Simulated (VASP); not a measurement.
# BaAlH4 (P1) in VASP: single point with PBE

Aim: the single point of BaAlH4 with PBE.

Program: VASP 6.6.1. These are calculated values, not measurements. Logs are shortened: lines on timing, memory, paths and dates and some standing lists are left out, and cuts for length are marked.

### 1 Starting point

The typed cell holds 12 atoms: a = 5.505 Å, b = 5.438 Å, c = 7.481 Å, α = 69.13°, β = 68.91°, γ = 91.20°.

The cell was built by a generator and needn't be a form met in nature.

### 2 Single point, PBE

The input, INCAR:

```
  PREC = Accurate
  ENCUT = 520
  EDIFF = 1E-6
  ISMEAR = -1
  SIGMA = 0.1
  LREAL = F
  LASPH = T
  NELM = 100
  ALGO = Fast
  ISIF = 2
  LWAVE = F
  LCHARG = F
  GGA = PE
  NBANDS = 29
```

The input, KPOINTS:

```
regular mesh
0
Gamma
  4 4 3
```

The input, POSCAR:

```
BaAlH4
1.0
   -0.0572020000      5.5051780000      0.0018410000
    5.4379880000     -0.0572020000     -0.0015710000
    2.6922200000      2.7218470000     -6.4276710000
Ba H Al
2 8 2
Direct
    0.3818420000      0.1385440000      0.7382550000
    0.6012350000      0.8828880000      0.2426760000
    0.9265810000      0.7887600000      0.8941930000
    0.3133090000      0.1507020000      0.4277880000
    0.6884090000      0.2754110000      0.9409360000
    0.7647450000      0.4210950000      0.4357160000
    0.0633200000      0.1212550000      0.0960120000
    0.6839690000      0.7914590000      0.5575520000
    0.3202220000      0.7209430000      0.0629300000
    0.1987800000      0.6292380000      0.5603440000
    0.8518680000      0.5900460000      0.7442150000
    0.1534900000      0.3653800000      0.1997170000
```

Potentials or basis: VASP PAW PBE potentials, release 64 (Ba_sv, H, Al).

On the command line:

```bash
cat potpaw_PBE.64/Ba_sv/POTCAR potpaw_PBE.64/H/POTCAR potpaw_PBE.64/Al/POTCAR > POTCAR
mpirun -np 1 vasp_std > vasp.out
```

OUTCAR:

```text
PREC = Accurate
   ENCUT = 520
   EDIFF = 1E-6
   ISMEAR = -1
   LREAL = F
   LASPH = T
   NELM = 100
   ISIF = 2
   GGA = PE

 ion  position               nearest neighbor table
   1  0.382  0.139  0.738-   6 2.43   4 2.46   9 2.57   7 2.59   3 2.72  11 3.55  11 3.85  12 3.87
                            11 3.99   2 4.15   2 4.18   2 4.20   2 4.36
   2  0.601  0.883  0.243-   5 2.37   8 2.44   7 2.49  10 2.49   4 2.55   9 2.69   6 2.77   3 2.81
                            12 3.65  12 3.82  12 3.88  11 4.06   1 4.15   1 4.18   1 4.20   1 4.36
   3  0.927  0.789  0.894-  11 1.94   1 2.72   2 2.81
   4  0.313  0.151  0.428-   1 2.46   2 2.55
   5  0.688  0.275  0.941-  11 1.76   2 2.37
   6  0.765  0.421  0.436-   1 2.43   2 2.77
   7  0.063  0.121  0.096-  12 1.90   2 2.49   1 2.59
   8  0.684  0.791  0.558-  11 1.97   2 2.44
   9  0.320  0.721  0.063-  12 1.86   1 2.57   2 2.69
  10  0.199  0.629  0.560-  11 1.86   2 2.49
  11  0.852  0.590  0.744-   5 1.76  10 1.86   3 1.94   8 1.97   1 3.55   1 3.85   1 3.99   2 4.06

  12  0.153  0.365  0.200-   9 1.86   7 1.90   2 3.65   2 3.82   1 3.87   2 3.88

  LATTYP: Found a triclinic cell.
 ALAT       =     5.5054754808
 B/A-ratio  =     1.4202275256
 C/A-ratio  =     1.3589030146
 COS(alpha) =     0.0055345376
 COS(beta)  =     0.3597689914
 COS(gamma) =     0.7186540128

  Lattice vectors:

 A1 = (   0.0572020000,  -5.5051780000,  -0.0018410000)
 A2 = (   5.4951900000,  -5.5623800000,  -0.0034120000)
 A3 = (  -2.6922200000,  -2.7218470000,   6.4276710000)

Analysis of symmetry for initial positions (statically):
=====================================================================
 Subroutine PRICEL returns:
 Original cell was already a primitive cell.

 Routine SETGRP: Setting up the symmetry group for a
 triclinic supercell.

 Subroutine GETGRP returns: Found  1 space group operations
 (whereof  1 operations were pure point group operations)
 out of a pool of  2 trial point group operations.

The static configuration has the point symmetry C_1 .

Analysis of symmetry for dynamics (positions and initial velocities):
=====================================================================
 Subroutine PRICEL returns:
 Original cell was already a primitive cell.

 Routine SETGRP: Setting up the symmetry group for a
 triclinic supercell.

 Subroutine GETGRP returns: Found  1 space group operations
 (whereof  1 operations were pure point group operations)
 out of a pool of  2 trial point group operations.

[... 127 lines left out ...]
   ISYM   =      2    0-nonsym 1-usesym 2-fastsym
   POTIM  = 0.5000    time-step for ionic-motion
   TEBEG  =    0.0;   TEEND  =   0.0 temperature during run
   PSTRESS=    0.0 pullay stress
   NELECT =      34.0000    total number of electrons
   NUPDOWN=      -1.0000    fix difference up-down
   EMIN   =  10.00;   EMAX   =-10.00  energy-range for DOS
   EFERMI =   0.00;   METHOD = LEGACY
   ISMEAR =    -1;   SIGMA  =   0.10  broadening in eV -4-tet -1-fermi 0-gaus
   EFERMI_NEDOS =   21; number of points for ismear=-14 and -15
   IALGO  =     68    algorithm
   IMIX   =      4    mixing-type and parameters
     AMIX     =   0.40;   BMIX     =  1.00
     AMIX_MAG =   1.60;   BMIX_MAG =  1.00
  volume/ion in A,a.u.               =      16.03       108.20
  Fermi-wavevector in a.u.,A,eV,Ry     =   0.918670  1.736035 11.482699  0.843955
  Thomas-Fermi vector in A             =   2.043778
   LORBIT       =      0    0 simple, 1 ext, 2 COOP (PROOUT), +10 PAW based schemes
   GGA     = PE    functional components
   LHFCALC =     F    Hartree Fock is set to
   AEXX    =    0.0000 exact exchange contribution
   IVDW    =     0    specifies the selected vdW correction
   LEPSILON=     F    determine dielectric tensor
   LRPA    =     F    only Hartree local field effects (RPA)
 non-spin polarized calculation
 RMM-DIIS sequential band-by-band and
  energy-cutoff  :      520.00
  volume of cell :      192.41
 maximum number of plane-waves:      5210
 NGX is ok and might be reduce to    42
   NGX = 21   NGY = 21   NGZ = 27

 number of electron      34.0000000 magnetization

 Free energy of the ion-electron system (eV)
  ---------------------------------------------------
  ext. energy  EPLUGINS =         0.00000000
  ---------------------------------------------------
  free energy    TOTEN  =       -37.81100788 eV

  energy without entropy =      -37.67412417  energy(sigma->0) =      -37.74256602

 E-fermi :   2.6536     XC(G=0):  -8.1380

 val. band max:        2.6437368794   @ k =   0.2500   0.5000   0.0000
 cond. band min:       2.6623526762   @ k =  -0.2500  -0.2500   0.3333
 fundamental gap:      0.0186157968
 Fermi energy:         2.6536491432

 k-point     1 :       0.0000    0.0000    0.0000
  band No.  band energies     occupation
      1     -25.8549      2.00000
      2     -25.7048      2.00000
      3     -11.4636      2.00000
      4     -11.1972      2.00000
      5     -11.1797      2.00000
      6     -11.0690      2.00000
[... 757 lines left out ...]
     28       6.7822      0.00000
     29       7.4840      0.00000

 [... further k-points ...]
[... 5 lines left out ...]
  --------------------------------------------------------------------------------------
  -------------------------------------------------------------------------------------
  Total       -3.8703297     -4.2289870     -2.2468621      1.0441098      0.8032856      0.9064937
  in kB      -32.2280278    -35.2145481    -18.7094998      8.6942462      6.6889158      7.5483240
  external PRESSURE =     -28.7173586 kB  Pullay stress =       0.0000000 kB

 VOLUME and BASIS-vectors are now :
 -----------------------------------------------------------------------------
  energy-cutoff  :      520.00
  volume of cell :      192.41
      direct lattice vectors                 reciprocal lattice vectors
    -0.057202000  5.505178000  0.001841000     0.001933133  0.181641263  0.077727087
     5.437988000 -0.057202000 -0.001571000     0.183933859  0.001885150  0.077838692
     2.692220000  2.721847000 -6.427671000    -0.000044402  0.000051565 -0.155574109

 POSITION                                       TOTAL-FORCE (eV/Angst)
 -----------------------------------------------------------------------------------
      2.71910      4.10360     -4.74477        -0.192201     -0.111652     -0.364748
      5.42008      3.91993     -1.56012        -0.698666      0.104238      0.023722
      6.64363      7.48973     -5.74711        -1.000411     -0.695560      0.600712
      1.95329      2.88057     -2.74934         0.301732     -0.788304      0.780507
      3.99151      6.33514     -6.04719         0.788963     -0.269966      1.130191
      3.41921      5.37192     -2.79989        -0.254414      0.873044      0.925635
      0.91425      0.60298     -0.61721         0.617940      0.274821     -0.097458
      5.76587      5.23767     -3.58375        -0.048355      1.004193     -1.397657
      4.07158      1.89293     -0.40504        -0.541229     -0.126673     -0.399852
      4.91899      2.58350     -3.60233        -0.129448     -0.875225     -1.121562
      5.16353      6.68157     -4.78293         0.959790      0.657941      0.596193
      2.51583      1.36769     -1.28401         0.196298     -0.046858     -0.675683
 -----------------------------------------------------------------------------------
    total drift:                                0.000588      0.000117      0.000012

  FREE ENERGIE OF THE ION-ELECTRON SYSTEM (eV)
  ---------------------------------------------------
  free  energy   TOTEN  =       -37.8110078775 eV

  energy  without entropy=      -37.6741241672  energy(sigma->0) =      -37.74256602
```

OSZICAR:

```text
N       E                     dE             d eps       ncg     rms          rms(c)
DAV:   1     0.158716997825E+03    0.15872E+03   -0.13213E+04  1508   0.963E+02
DAV:   2    -0.255861233301E+02   -0.18430E+03   -0.17673E+03  2206   0.180E+02
DAV:   3    -0.401282559064E+02   -0.14542E+02   -0.14405E+02  1966   0.530E+01
DAV:   4    -0.404820038548E+02   -0.35375E+00   -0.35324E+00  2294   0.746E+00
DAV:   5    -0.404849895738E+02   -0.29857E-02   -0.29853E-02  1944   0.724E-01    0.101E+01
RMM:   6    -0.382064737154E+02    0.22785E+01   -0.17904E+00  1535   0.386E+00    0.526E+00
RMM:   7    -0.377905562392E+02    0.41592E+00   -0.20730E+00  1819   0.456E+00    0.137E+00
RMM:   8    -0.378087124877E+02   -0.18156E-01   -0.19030E-01  1860   0.177E+00    0.455E-01
RMM:   9    -0.378094597567E+02   -0.74727E-03   -0.80557E-02  2440   0.962E-01    0.330E-01
RMM:  10    -0.378100591007E+02   -0.59934E-03   -0.10987E-02  2522   0.394E-01    0.160E-01
RMM:  11    -0.378108656335E+02   -0.80653E-03   -0.35508E-03  2363   0.258E-01    0.526E-02
RMM:  12    -0.378109345825E+02   -0.68949E-04   -0.15045E-03  2802   0.115E-01    0.190E-02
RMM:  13    -0.378109824343E+02   -0.47852E-04   -0.40320E-04  2864   0.583E-02    0.141E-02
RMM:  14    -0.378110017266E+02   -0.19292E-04   -0.13026E-04  2740   0.310E-02    0.883E-03
RMM:  15    -0.378110052489E+02   -0.35223E-05   -0.44314E-05  2564   0.184E-02    0.457E-03
RMM:  16    -0.378110072246E+02   -0.19757E-05   -0.17628E-05  2106   0.101E-02    0.180E-03
RMM:  17    -0.378110078775E+02   -0.65290E-06   -0.61687E-06  1974   0.702E-03
   1 F= -.37811008E+02 E0= -.37742566E+02  d E =-.136884E+00
```

stdout:

```text
POSCAR found type information on POSCAR BaH Al
 POSCAR found :  3 types and      12 ions
 scaLAPACK will be used
 LDA part: xc-table for (Slater+PW92), standard interpolation
 POSCAR, INCAR and KPOINTS ok, starting setup
 FFT: planning ... GRIDC
 FFT: planning ... GRID_SOFT
 FFT: planning ... GRID
 WAVECAR not read
 entering main loop
WARNING in EDDRMM: call to ZHEGV failed, returncode =   8  4     13
WARNING in EDDRMM: call to ZHEGV failed, returncode =   6  3     19
```

Run time: 1.9 min. Hardware: 1 thread of Intel Xeon 6975P-C (Granite Rapids), shared host; peak memory 0.38 GiB.

Results:

| Property | Result |
| --- | --- |
| Free energy | -37.8110 eV |
| Pressure | -2.9 GPa |
| Largest force | 1.722 eV/Å |
| Band gap on the k mesh | none (metal or under the smearing width) |

Forces in eV/Å, atoms in the order of the input:
```
Ba  -0.192 -0.112 -0.365
Ba  -0.699  0.104  0.024
H   -1.000 -0.696  0.601
H    0.302 -0.788  0.781
H    0.789 -0.270  1.130
H   -0.254  0.873  0.926
H    0.618  0.275 -0.097
H   -0.048  1.004 -1.398
H   -0.541 -0.127 -0.400
H   -0.129 -0.875 -1.122
Al   0.960  0.658  0.596
Al   0.196 -0.047 -0.676
```

Caveat: forces of over 1 eV/Å show positions far from the minimum, so gaps and moduli don't describe the material at rest. The run has no spin-orbit coupling, so splittings on Ba are missing.
